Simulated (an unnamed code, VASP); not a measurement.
**ZnSnS2 (CuAu-ordered zincblende type (invented)) in two plane-wave programs**

One calculation is typed for both programs; each brings its own data sets. How far apart do they land? The cell is generated by rule, not measured, and may not be a known phase. The cell is taken from a series of runs on this material, whose earlier steps may have relaxed, scaled, displaced or heated it; both programs get it as it stands.

Main program and level: unnamed code; plane waves, with VASP 6.6.1 beside it; PBEsol.

## 1. Starting point

The structure is tetragonal, space group P-4m2 (No. 115). Conventional cell: a = 3.985 Å, b = 3.985 Å, c = 6.331 Å, α = 90.00°, β = 90.00°, γ = 90.00°. Nearest to Zn lie 4 S at 2.35 Å. Nearest to Sn lie 4 S at 2.77 Å. S has 2 Zn at 2.35 Å and 2 Sn at 2.77 Å nearest. Farther neighbours and most contacts between anions are not listed.

## 2. The unnamed code: relaxation of cell and atoms, PBEsol

The unnamed code runs on its default PAW (the set named soft_2) files.

The relaxed volume is the usual yardstick between codes: in a stiff, nearly cubic crystal its relative difference is about their pressure difference at one cell divided by the bulk modulus.

The input, input.yaml:

```yaml
crystal:
  lattice:
    - [3.9852994564, 0.0, 0.0]
    - [0.0, 3.9852994564, 0.0]
    - [0.0, 0.0, 6.3311084375]
  atoms:
    - { symbol: Zn, position: [0.0, 0.0, 0.0] }
    - { symbol: Sn, position: [0.5, 0.5, 0.5] }
    - { symbol: S, position: [0.0, 0.5, 0.1961969701] }
    - { symbol: S, position: [0.5, 0.0, 0.8038030299] }
kpoints:
  mp_grid: { grid: [10, 10, 6] }
hamiltonian:
  xc: pbesol
scf:
  occupations: { method: gaussian, width: 0.01 }
output:
  forces: true
  stress: true
  eigenvalues: true
relax:
  adjacent_minimum: "off"
  f_tol: 0.005
  max_steps: 80
  cell: { stress_tol: 0.05 }
```

On the command line:

```
$ dft run input.yaml --threads 2 --pin off --max-ram 5120MiB --backend cpu --events-out ev --progress --plain --runs-dir out
```

Numbers of over 12 decimals in the logs are rounded to 6 here.

Output:

```text
Engine: dft, aarch64-unknown-linux-gnu
Pseudopotentials: kind: paw
Pseudopotential: Zn, paw, valence charge 12, recommended cutoff 420 eV (normal), Zn.paw
Pseudopotential: Sn, paw, valence charge 14, recommended cutoff 420 eV (normal), Sn.paw
Pseudopotential: S, paw, valence charge 6, recommended cutoff 420 eV (normal), S.paw
Functional definition: PBEsol
  exchange = pbesol_x
  correlation = pbesol_c
Crystal: 4 atoms, lattice volume = 100.555 Å³
Basis set: ecut = 420 eV, 1957 PW (Γ), exchange–correlation on 54×54×90 points (8 copies of the dense FFT grid, shifted against one another)
Bands: 23, of which v1, the nominal top of the filled ones, is band 19 counted from 1 (18 counted from 0)
Symmetry: 8 space group operations
Space group: P-4m2 (ITA 115), of the structure as read, at distance tolerance 4.7e-5 Å
k-points: 84 of 600 (time reversal used)
Non-local potential: Zn, projectors of the file, l = 0: 2, l = 1: 2, l = 2: 3, l = 3: 1
Non-local potential: Sn, projectors of the file, l = 0: 2, l = 1: 2, l = 2: 2, l = 3: 2
Non-local potential: S, projectors of the file, l = 0: 2, l = 1: 2, l = 2: 2
PAW form: soft (Blöchl's): semilocal exchange-correlation on the pseudo side does not see the compensation charge
PAW frozen core: Zn, regenerated for the run's functional, and the local potential with it (the file was generated under x = pbe(κ = 0.804, μ = 0.219515), c = pbe(β = 0.066725))
PAW frozen core: Sn, regenerated for the run's functional, and the local potential with it (the file was generated under x = pbe(κ = 0.804, μ = 0.219515), c = pbe(β = 0.066725))
PAW frozen core: S, regenerated for the run's functional, and the local potential with it (the file was generated under x = pbe(κ = 0.804, μ = 0.219515), c = pbe(β = 0.066725))
PAW one-centre angular grid: Zn, 590 points (default); XC on 64 Gauss nodes
PAW one-centre angular grid: Sn, 590 points (default); XC on 64 Gauss nodes
PAW one-centre angular grid: S, 110 points (default); XC on 64 Gauss nodes
Initial density: superposition of atomic densities (neutral atoms: chi_scale 0, normalization atom), corrected by the library's trained network
Initial wavefunctions: pseudopotential atomic-orbital guess
Functional: x = pbesol(κ = 0.804, μ = 0.123457), c = pbesol(β = 0.046)
SCF iter   1: F=—  HF=-11001.990083 eV  |F-HF|=—  |Δ(HF+E_count)|=         —  Δρ=4.54e-3  dr2=2.79e-2  ethr=1.77e-3  ⟨swp⟩=6.6  Hψ=10032  notcnv=0
preconditioner: auto → Resta (q_TF=auto, 2.320 Å⁻¹)  ε∞=4.1  [insulator: Δε(μ)=0.070 eV  Ē_g=12.899 eV  σ=0.010 eV  W_gap=0.64  n_scr=20 (ndim 8)  ℏωp=22.8 eV  f_vac=0.041  D(μ)=0.51/eV (n_scr^D=0)  ε∞_Penn≈4.1]
SCF iter   2: F=—  HF=-11001.983088 eV  |F-HF|=—  |Δ(HF+E_count)|=   7.00e-3  Δρ=1.73e-3  dr2=3.13e-3  ethr=7.35e-5  ⟨swp⟩=3.0  Hψ=4077  notcnv=0
SCF iter   3: F=—  HF=-11001.982806 eV  |F-HF|=—  |Δ(HF+E_count)|=   2.82e-4  Δρ=9.04e-4  dr2=7.75e-4  ethr=8.24e-6  ⟨swp⟩=2.0  Hψ=3276  notcnv=0
SCF iter   4: F=—  HF=-11001.982714 eV  |F-HF|=—  |Δ(HF+E_count)|=   9.16e-5  Δρ=3.53e-4  dr2=1.74e-4  ethr=2.04e-6  ⟨swp⟩=2.0  Hψ=3255  notcnv=0
SCF iter   5: F=—  HF=-11001.982757 eV  |F-HF|=—  |Δ(HF+E_count)|=   4.24e-5  Δρ=1.17e-4  dr2=3.27e-5  ethr=4.59e-7  ⟨swp⟩=2.4  Hψ=3120  notcnv=0
SCF iter   6: F=—  HF=-11001.982802 eV  |F-HF|=—  |Δ(HF+E_count)|=   4.57e-5  Δρ=4.17e-5  dr2=2.50e-6  ethr=8.62e-8  ⟨swp⟩=2.2  Hψ=3004  notcnv=0
SCF iter   7: F=-11001.982804 eV  HF=-11001.982804 eV  |F-HF|=7.86e-8  |Δ(HF+E_count)|=   1.91e-6  Δρ=6.59e-6  dr2=5.89e-8  ethr=2.63e-10  ⟨swp⟩=3.7  Hψ=8752  notcnv=0
SCF 1 converged in 7 iterations: F = -11001.982804 eV  dr2 = 5.89e-8
  greatest PAW one-centre occupation: 0.992 electrons in one spin orbital (limit 2), on the Sn atom at site 1 (counted from 0), in its partial waves of l = 2
relax step   1: F+E_penalty+E_count = -11001.98280437 eV  Δ(F+E_penalty+E_count) = +0.000e0 eV  max|allowed force component| = 5.047e-3 eV/Å  Δτ_max = 0.0000 Å  P = -0.066 GPa  Ω = 100.555 Å³  (7 SCF iters, dr2 threshold 1.00e-7 eV, accepted)
[...]
relax step   3: F+E_penalty+E_count = -11001.98439330 eV  Δ(F+E_penalty+E_count) = -6.921e-4 eV  max|allowed force component| = 1.905e-2 eV/Å  Δτ_max = 0.0045 Å  P = +0.052 GPa  Ω = 99.963 Å³  energy of the carried Pulay correction = +1.328e-4 eV  (6 SCF iters, dr2 threshold 5.64e-8 eV, accepted)
[...]
relax step   4: F+E_penalty+E_count = -11001.98440455 eV  Δ(F+E_penalty+E_count) = -1.125e-5 eV  max|allowed force component| = 1.565e-2 eV/Å  Δτ_max = 0.0034 Å  P = +0.006 GPa  Ω = 100.020 Å³  energy of the carried Pulay correction = +1.202e-4 eV  (5 SCF iters, dr2 threshold 2.27e-8 eV, accepted)
[...]
relax step   5: F+E_penalty+E_count = -11001.98442575 eV  Δ(F+E_penalty+E_count) = -2.120e-5 eV  max|allowed force component| = 1.393e-4 eV/Å  Δτ_max = 0.0015 Å  P = -0.000 GPa  Ω = 100.047 Å³  energy of the carried Pulay correction = +1.140e-4 eV  (5 SCF iters, dr2 threshold 1.53e-8 eV, accepted)
[...]
relax step   6: F+E_penalty+E_count = -11001.98432595 eV  Δ(F+E_penalty+E_count) = +9.980e-5 eV  max|allowed force component| = 1.469e-4 eV/Å  Δτ_max = 0.0000 Å  P = -0.000 GPa  Ω = 100.047 Å³  stress off target by 1.47e-3 GPa  SCF on the basis re-selected at this cell (its energy is not comparable with the rows above)  (7 SCF iters)
basis re-selected at this cell: Δ(F+E_penalty+E_count) = +9.980e-5 eV, ΔP = -0.000 GPa vs the last step (what re-selecting the basis moved, of the pressure what is left beyond the Pulay correction that the steps carried, after the strain that the cell walked since its last selection, with what the two solves' SCF thresholds leave and, on support functions, any second-order correction that the steps lacked; it is no m [...]
SCF converged after 7 iterations
Free energy (F): -11001.984326 eV
Harris-Foulkes:  -11001.984326 eV  (|F-HF|=3.64e-12)
Internal energy: -11001.984307 eV  (E = F + TS)
E sigma→0 (E₀):  -11001.984317 eV
Entropy (-TS):   -0.000019 eV (-0.005 meV/atom)
Fermi energy:    6.463693 eV
--- Per-component energies (eV) ---
  E_band       = -148.554205
  E_kinetic    = 529.266381
  E_local      = -3401.952126  (includes V_loc(G=0)·N_el)
  E_nonlocal   = 641.742145
  E_hartree    = 1579.882296
  E_xc         = -707.328973
  E_vxc        = -323.803301  (∫ρ·V_xc dr)
  E_paw        = -7019.886248  (= ΣΔE_a)
  E_vpaw       = -753.571602  (= ΣTr[D̂ρ^β])
  E_aug_tail   = -0.000366  (compensation charges beyond the density's cutoff)
  E_ewald      = -2624.913510
  E_core_change = 1.206093  (= ΣΔE_core)
  E_smearing   = -0.000019  (= −TS)
  E_closure    = 0.000000  (closes the sum)
  Σ components = -11001.984326   (vs F -11001.984326, Δ=0.00e0)
--- Forces (eV/Å), atoms counted from 1 ---
  atom   1  Zn    -0.00000000    -0.00000000    -0.00000000
  atom   2  Sn    -0.00000000    -0.00000000     0.00000000
  atom   3  S     -0.00000000    -0.00000000     0.00014690
  atom   4  S     -0.00000000    -0.00000000    -0.00014690
  max |Σ_I F_I| component: 7.56e-16 eV/Å
--- Stress (GPa, compression-positive) ---
       -0.001386       0.000000      -0.000000
        0.000000      -0.001386       0.000000
       -0.000000       0.000000       0.001472
  P = ⅓ Tr σ = -0.0004 GPa (-0.004 kbar)
--- Band table (eV; the first three rows and the last of 84) ---
  k-point 0: bands = [... 15 lower, 4.0271, 4.1006, 4.8511, 4.8511, 7.9700, 8.6594, 9.0732, 9.0732]
  k-point 1: bands = [... 15 lower, 3.2417, 4.7245, 4.7245, 5.0494, 7.9844, 8.6904, 9.2458, 9.2458]
  k-point 2: bands = [... 15 lower, 3.4018, 4.4478, 4.4478, 5.9644, 7.8094, 8.8360, 9.3914, 9.6157]
  k-point 83: bands = [... 15 lower, 2.3099, 2.3099, 2.7214, 6.2734, 7.8601, 7.8601, 10.1257, 10.5198]
--- Relaxed structure (5 steps of the walk, 5 accepted, 1 SCFs on fresh bases) ---
  F+E_penalty+E_count = -11001.98432595 eV   max|allowed force component| = 1.469e-4 eV/Å   (the final SCF, on the basis selected at the relaxed cell)
  cell:  # Å, volume = 100.0470 Å³
    - [3.954491, 0.0, 0]
    - [0.0, 3.954491, 0.0]
    - [0, 0.0, 6.397689]
  atoms:
    - { symbol: Zn, position: [0, 0.0, 0] }
    - { symbol: Sn, position: [0.5, 0.5, 0.5] }
    - { symbol: S, position: [0, 0.5, 0.196767] }
    - { symbol: S, position: [0.5, 0.0, 0.803233] }
```

Run time: 58 s. Hardware: 2 threads of Arm Neoverse V2, shared host; peak memory 0.47 GiB.

## 3. VASP: relaxation of cell and atoms, PBEsol

The same cell, functional, mesh and smearing now go to VASP, with its own data sets.

Lines of VASP's logs that name or quote its potential files are left out.

The input, INCAR:

```
SYSTEM = ZnSnS2
PREC = Accurate
ENCUT = 500
EDIFF = 1E-07
NELM = 120
ISMEAR = 0
SIGMA = 0.01
LREAL = .FALSE.
ALGO = Normal
GGA = PS
NBANDS = 25
LORBIT = 11
LWAVE = .FALSE.
LCHARG = .FALSE.
ISIF = 3
IBRION = 2
NSW = 80
EDIFFG = -0.005
LASPH = .TRUE.
GGA_COMPAT = .FALSE.
NELMIN = 4
KPAR = 2
```

The input, POSCAR:

```
ZnSnS2
1.0
    3.9852990000      0.0000000000      0.0000000000
    0.0000000000      3.9852990000      0.0000000000
    0.0000000000      0.0000000000      6.3311080000
Zn Sn S
1 1 2
Direct
    0.0000000000      0.0000000000      0.0000000000
    0.5000000000      0.5000000000      0.5000000000
    0.0000000000      0.5000000000      0.1961969374
    0.5000000000      0.0000000000      0.8038030626
```

The input, KPOINTS:

```
Automatic mesh
0
Gamma
10 10 6
0 0 0
```

The projector-augmented-wave data sets are Zn, Sn_d and S (PBE family, release 64).

On the command line:

```
$ mpirun -np 2 vasp_std
```

Output:

```text
[banner, memory and clock lines left out]
running    2 mpi-ranks, on    1 nodes
 distrk:  each k-point on    1 cores,    2 groups
 distr:  one band on    1 cores,    1 groups

 POSCAR found type information on POSCAR ZnSnS
 POSCAR found :  3 types and       4 ions
|                                                                             |
|               ----> ADVICE to this user running VASP <----                  |
|                                                                             |
|     You enforced a specific xc type in the INCAR file but a different       |
|     [... a line on the potential file left out ...]
|     I HOPE YOU KNOW WHAT YOU ARE DOING!                                     |
|                                                                             |

 LDA part: xc-table for (Slater+PW92), standard interpolation
 POSCAR, INCAR and KPOINTS ok, starting setup
 FFT: planning ... GRIDC
 FFT: planning ... GRID_SOFT
 FFT: planning ... GRID
 WAVECAR not read
 entering main loop
       N       E                     dE             d eps       ncg     rms          rms(c)
DAV:   1     0.297112047099E+03    0.29711E+03   -0.18237E+04  4201   0.181E+03
DAV:   2     0.214619736830E+02   -0.27565E+03   -0.26926E+03  4312   0.417E+02
DAV:   3    -0.156404987916E+02   -0.37102E+02   -0.36443E+02  5283   0.143E+02
DAV:   4    -0.170312917093E+02   -0.13908E+01   -0.13881E+01  4885   0.297E+01
DAV:   5    -0.170661426588E+02   -0.34851E-01   -0.34842E-01  5677   0.491E+00    0.919E+00
DAV:   6    -0.160870217749E+02    0.97912E+00   -0.24483E+00  6384   0.346E+01    0.679E+00
DAV:   7    -0.160990048913E+02   -0.11983E-01   -0.12200E+00  4555   0.646E+00    0.288E+00
DAV:   8    -0.160873420631E+02    0.11663E-01   -0.11172E-01  4954   0.214E+00    0.920E-01
DAV:   9    -0.160862102352E+02    0.11318E-02   -0.12090E-02  5026   0.707E-01    0.247E-01
DAV:  10    -0.160861255799E+02    0.84655E-04   -0.28452E-03  6237   0.449E-01    0.127E-01
DAV:  11    -0.160864388214E+02   -0.31324E-03   -0.72883E-04  4845   0.230E-01    0.325E-02
DAV:  12    -0.160864263706E+02    0.12451E-04   -0.11866E-04  5682   0.106E-01    0.194E-02
DAV:  13    -0.160864305405E+02   -0.41700E-05   -0.19495E-05  4988   0.327E-02    0.942E-03
DAV:  14    -0.160864322685E+02   -0.17280E-05   -0.41216E-06  4753   0.141E-02    0.365E-03
DAV:  15    -0.160864321262E+02    0.14233E-06   -0.44951E-07  5185   0.982E-03    0.144E-03
DAV:  16    -0.160864321288E+02   -0.25848E-08   -0.15537E-07  4020   0.289E-03
   1 F= -.16086432E+02 E0= -.16086432E+02  d E =-.160864E+02
[... from here on, the cycles between the ionic steps are left out ...]
   2 F= -.16086834E+02 E0= -.16086834E+02  d E =-.402264E-03
   3 F= -.16087491E+02 E0= -.16087479E+02  d E =-.105886E-02
   4 F= -.16087558E+02 E0= -.16087547E+02  d E =-.112562E-02
   5 F= -.16087814E+02 E0= -.16087805E+02  d E =-.256221E-03
   6 F= -.16087847E+02 E0= -.16087837E+02  d E =-.288986E-03
   7 F= -.16087860E+02 E0= -.16087851E+02  d E =-.302747E-03
   8 F= -.16087863E+02 E0= -.16087854E+02  d E =-.305380E-03
   9 F= -.16087863E+02 E0= -.16087854E+02  d E =-.305711E-03
  10 F= -.16087879E+02 E0= -.16087870E+02  d E =-.158451E-04
 trial-energy change:   -0.000016  1 .order   -0.000016   -0.000019   -0.000012
 step:   1.9240(harm=  1.9240)  dis= 0.00160  next Energy=   -16.087890 (dE=-0.265E-04)
 bond charge predicted
       N       E                     dE             d eps       ncg     rms          rms(c)
DAV:   1    -0.160878888778E+02   -0.94866E-05   -0.22349E-03  4253   0.301E-01    0.300E-02
DAV:   2    -0.160878931220E+02   -0.42442E-05   -0.15938E-04  5276   0.130E-01    0.131E-02
DAV:   3    -0.160878916923E+02    0.14297E-05   -0.85229E-06  4994   0.278E-02    0.760E-03
DAV:   4    -0.160878909597E+02    0.73266E-06   -0.19432E-06  5359   0.135E-02    0.299E-03
DAV:   5    -0.160878907972E+02    0.16252E-06   -0.25310E-07  3637   0.399E-03    0.117E-03
DAV:   6    -0.160878907379E+02    0.59275E-07   -0.11345E-08  2206   0.184E-03
  11 F= -.16087891E+02 E0= -.16087881E+02  d E =-.272798E-04
 curvature:  -1.02 expect dE=-0.211E-05 dE for cont linesearch -0.336E-07
 trial: gam= 0.07501 g(F)=  0.136E-06 g(S)=  0.194E-05 ort = 0.980E-06 (trialstep = 0.952E+00)
 search vector abs. value=  0.238E-05
 reached required accuracy - stopping structural energy minimisation
```

OUTCAR, selected parts (step 3):

```text
ion  position               nearest neighbor table
   1  0.000  0.000  0.000-   3 2.35   4 2.35   3 2.35   4 2.35
   2  0.500  0.500  0.500-   3 2.77   4 2.77   4 2.77   3 2.77
   3  0.000  0.500  0.196-   1 2.35   1 2.35   2 2.77   2 2.77
   4  0.500  0.000  0.804-   1 2.35   1 2.35   2 2.77   2 2.77

  LATTYP: Found a simple tetragonal cell.
 ALAT       =     3.9852990000
 C/A-ratio  =     1.5886155593

 Subroutine GETGRP returns: Found  8 space group operations
 (whereof  8 operations were pure point group operations)

The static configuration has the point symmetry D_2d.

 Found     84 irreducible k-points:

   k-points           NKPTS =     84   k-points in BZ     NKDIM =     84   number of bands    NBANDS=     25

   dimension x,y,z NGX =    30 NGY =   30 NGZ =   48
   dimension x,y,z NGXF=    60 NGYF=   60 NGZF=   96

   ENCUT  =  500.0 eV  36.75 Ry    6.06 a.u.   7.27  7.27 11.54*2*pi/ulx,y,z

   NELECT =      38.0000    total number of electrons

 k-points in reciprocal lattice and weights: Automatic mesh
   0.00000000  0.00000000  0.00000000       0.002
   0.10000000  0.00000000  0.00000000       0.007
   0.20000000  0.00000000  0.00000000       0.007
   0.30000000  0.00000000  0.00000000       0.007
   0.40000000  0.00000000  0.00000000       0.007
   0.50000000  0.00000000  0.00000000       0.003
   0.10000000  0.10000000  0.00000000       0.007
   0.20000000  0.10000000  0.00000000       0.013
   0.30000000  0.10000000  0.00000000       0.013
[...]
0.50000000  0.40000000  0.50000000       0.007
   0.50000000  0.50000000  0.50000000       0.002

 average (electrostatic) potential at core
       1 -35.3354       2-103.1084       3 -87.6791       4 -87.6791

 E-fermi :   4.0014

 k-point     1 :       0.0000    0.0000    0.0000
  band No.  band energies     occupation
    ...
     15       0.7190      2.00000
     16       1.5659      2.00000
     17       1.6340      2.00000
     18       2.3873      2.00000
     19       2.3873      2.00000
     20       5.5081      0.00000
     21       6.2007      0.00000
     22       6.6137      0.00000
     23       6.6137      0.00000
     24       7.5581      0.00000
    ...

 k-point     2 :       0.1000    0.0000    0.0000
  band No.  band energies     occupation
    ...
     15       0.7751      2.00000
     16       1.1138      2.00000
     17       1.5723      2.00000
     18       2.3711      2.00000
     19       2.7423      2.00000
     20       5.4822      0.00000
     21       6.2152      0.00000
     22       6.6757      0.00000
     23       6.8550      0.00000
     24       7.7492      0.00000
    ...

 k-point     3 :       0.2000    0.0000    0.0000
  band No.  band energies     occupation
    ...
     15       0.2829      2.00000
     16       0.9348      2.00000
     17       1.3637      2.00000
     18       2.3158      2.00000
     19       3.1821      2.00000
     20       5.3267      0.00000
     21       6.2693      0.00000
     22       6.8498      0.00000
     23       7.3957      0.00000
     24       8.3291      0.00000
    ...

  Total       -0.0063958     -0.0063958     -0.0088695      0.0000000      0.0000000      0.0000000
  in kB       -0.1022816     -0.1022816     -0.1418406      0.0000000      0.0000000      0.0000000
  external PRESSURE =      -0.1154679 kB  Pullay stress =       0.0000000 kB

  energy-cutoff  :      500.00
  volume of cell :      100.19
      direct lattice vectors                 reciprocal lattice vectors
     3.956396181  0.000000000  0.000000000     0.252755274  0.000000000  0.000000000
     0.000000000  3.956396181  0.000000000     0.000000000  0.252755274  0.000000000
    -0.000000000  0.000000000  6.400428999     0.000000000  0.000000000  0.156239527

 POSITION                                       TOTAL-FORCE (eV/Angst)
 -----------------------------------------------------------------------------------
      0.00000      0.00000      0.00000        -0.000000      0.000000      0.000000
      1.97820      1.97820      3.20021         0.000000     -0.000000      0.000000
     -0.00000      1.97820      1.26058        -0.000000      0.000000      0.001188
      1.97820      0.00000      5.13985         0.000000      0.000000     -0.001188
 -----------------------------------------------------------------------------------
    total drift:                                0.000000      0.000000      0.000000

  FREE ENERGIE OF THE ION-ELECTRON SYSTEM (eV)
  ---------------------------------------------------
  free  energy   TOTEN  =       -16.0878907379 eV

  energy  without entropy=      -16.0878719316  energy(sigma->0) =      -16.08788133

 reached required accuracy - stopping structural energy minimisation

 total charge
# of ion       s       p       d       tot
------------------------------------------
    1        0.522   0.462   9.794  10.778
    2        1.416   0.676   9.986  12.078
    3        1.336   2.352   0.000   3.688
    4        1.336   2.352   0.000   3.688
--------------------------------------------------
tot          4.610   5.841  19.780  30.232

[... 3 further parts left out ...]
```

## 4. Comparison

Known differences besides the potentials themselves: the cutoff is 420 eV in the unnamed code and 500 eV in VASP; the unnamed code makes its cores anew for this functional, VASP keeps those of its PBE data sets; the unnamed code adds a Pulay correction to the stress that steers its cell, VASP none. Total energies have different zeros and are not compared.

Both answers:

```
                                         quantity  unnamed   VASP  difference
                                      volume (Å³)  100.05  100.19     -0.14 %
edge a after relaxation, in the typed setting (Å)   3.954   3.956     -0.05 %
edge c after relaxation, in the typed setting (Å)   6.398   6.400     -0.04 %
```

## 5. Summary of results

* difference in volume (relaxation of cell and atoms, PBEsol): -0.14 %

**Reading.** The difference in volume is -0.14 % (relaxation of cell and atoms, PBEsol), within the 1.2 % picked in this series as the mark of a large difference, as far as the stopping tolerances let one tell. How closely two codes agree says nothing of how well the functional describes the real material.

[Lines on the potential files, build, host, timing and source positions are cut from VASP's logs without a mark.]

[Logs are printed without paths, hosts, clocks, repeated set-up lines and the standing remarks that a program may print on its own settings, such as how far it seeks lower states.]

[Hosts, paths, dates, database ids (printed as entryN), source tags and the programs' standing remarks are cut or masked in the printed files.]

[VASP runs that did not converge can be left out without a line of their own.]
